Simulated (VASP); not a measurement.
Method: revPBE GGA, VASP's PBE PAW potentials (set 64) (plane waves; VASP).

VASP input:

**KPOINTS**
```
k-points along high-symmetry lines
15
Line-mode
Reciprocal
  0.000000   0.000000   0.000000 ! GAMMA
 -0.500000  -0.500000   0.000000 ! X

 -0.500000  -0.500000   0.000000 ! X
 -0.375000  -0.375000   0.250000 ! U

 -0.375000  -0.000000   0.375000 ! K
  0.000000   0.000000   0.000000 ! GAMMA

  0.000000   0.000000   0.000000 ! GAMMA
  0.000000   0.000000   0.500000 ! L

  0.000000   0.000000   0.500000 ! L
 -0.500000  -0.250000   0.250000 ! W

 -0.500000  -0.250000   0.250000 ! W
 -0.500000  -0.500000   0.000000 ! X
```

INCAR:
```
# general
SYSTEM  = InSb
PREC    = Accurate
ENCUT   = 520   # plane-wave cut-off (eV)
LREAL   = .FALSE.
LASPH   = .TRUE.   # aspherical one-centre terms
ICHARG  = 11   # fixed density

# electronic loop
EDIFF   = 1E-7   # SCF stop (eV)
NELM    = 100   # most electronic steps
ALGO    = Normal   # blocked Davidson
LMAXMIX = 4   # l cut-off of mixed one-centre charges

# smearing
ISMEAR  = 0
SIGMA   = 0.05

# functional
GGA     = RE

# output
LWAVE   = .FALSE.
LCHARG  = .FALSE.
LORBIT  = 11
```

### POSCAR
```
InSb
1
    0.0000000000     3.3473218299     3.3473218299
    3.3473218299     0.0000000000     3.3473218299
    3.3473218299     3.3473218299     0.0000000000
In Sb
1 1
Direct
  0.0000000000   0.0000000000   0.0000000000
  0.2500000000   0.2500000000   0.2500000000
```

POTCAR, in this order: In_d Sb (PBE.64 set). Program: vasp_std. Read from the step before: CHGCAR.

Output of the run:

OSZICAR:
```
       N       E                     dE             d eps       ncg     rms          rms(c)
DAV:   1     0.110120947823E+03    0.11012E+03   -0.81138E+03  2348   0.135E+03
DAV:   2     0.234930050988E+01   -0.10777E+03   -0.10522E+03  2425   0.300E+02
DAV:   3    -0.507484454007E+01   -0.74241E+01   -0.72987E+01  3090   0.862E+01
DAV:   4    -0.527797067045E+01   -0.20313E+00   -0.20272E+00  2787   0.170E+01
DAV:   5    -0.528732469033E+01   -0.93540E-02   -0.93536E-02  3484   0.294E+00
DAV:   6    -0.528753575030E+01   -0.21106E-03   -0.21106E-03  2913   0.400E-01
DAV:   7    -0.528754307286E+01   -0.73226E-05   -0.73222E-05  3507   0.719E-02
DAV:   8    -0.528754319170E+01   -0.11884E-06   -0.11892E-06  2871   0.944E-03
DAV:   9    -0.528754319376E+01   -0.20607E-08   -0.21101E-08  1990   0.168E-03
   1 F= -.52875432E+01 E0= -.52859803E+01  d E =-.312585E-02
```

### OUTCAR
```
 val. band max:        4.2065891550   @ k =   0.0000   0.0000   0.0000

 cond. band min:       4.3694400421   @ k =   0.0000   0.0000   0.0357



 k-point     1 :       0.0000    0.0000    0.0000
  band No.  band energies     occupation
      1     -10.2410      2.00000
      2     -10.2409      2.00000
      3     -10.2409      2.00000
      4     -10.1812      2.00000
      5     -10.1812      2.00000
      6      -5.9026      2.00000
      7       3.5427      2.00000
      8       4.2066      1.46667
      9       4.2066      1.46667
     10       4.2066      1.46666
     11       7.1951      0.00000
     12       7.1951      0.00000
     13       7.1951      0.00000

 k-point     2 :      -0.0357   -0.0357    0.0000
  band No.  band energies     occupation
      1     -10.2417      2.00000
      2     -10.2406      2.00000
      3     -10.2406      2.00000
      4     -10.1813      2.00000
      5     -10.1811      2.00000
      6      -5.8892      2.00000
      7       3.2899      2.00000
      8       4.1596      1.94920
      9       4.1596      1.94920
     10       4.4547      0.00000
     11       7.1460      0.00000
     12       7.2603      0.00000
     13       7.2603      0.00000

 k-point     3 :      -0.0714   -0.0714    0.0000
  band No.  band energies     occupation
      1     -10.2439      2.00000
      2     -10.2395      2.00000
      3     -10.2395      2.00000
      4     -10.1817      2.00000
      5     -10.1809      2.00000
      6      -5.8491      2.00000
      7       2.8574      2.00000
      8       4.0306      2.00000
      9       4.0306      2.00000
     10       4.8692      0.00000
     11       7.0175      0.00000
     12       7.4436      0.00000
     13       7.4436      0.00000

 k-point     4 :      -0.1071   -0.1071    0.0000
  band No.  band energies     occupation
      1     -10.2473      2.00000
      2     -10.2378      2.00000
      3     -10.2378      2.00000
      4     -10.1823      2.00000
...
```

The density is held fixed in this step, so its total energy and stress have no physical meaning. Unless said otherwise, spin-orbit coupling is left out, though it shifts the bands of the heavy elements here.

The band edges printed at the top of the OUTCAR don't give a true gap. Bands 8 to 10 meet at Γ and are partly filled there, so the gap is zero at this level, whereas real InSb is a semiconductor with a small gap. The printed conduction band minimum passes over band 10 at Γ.

The compound is InSb in the zinc blende structure. It was relaxed first, which changed the volume by +10 %.
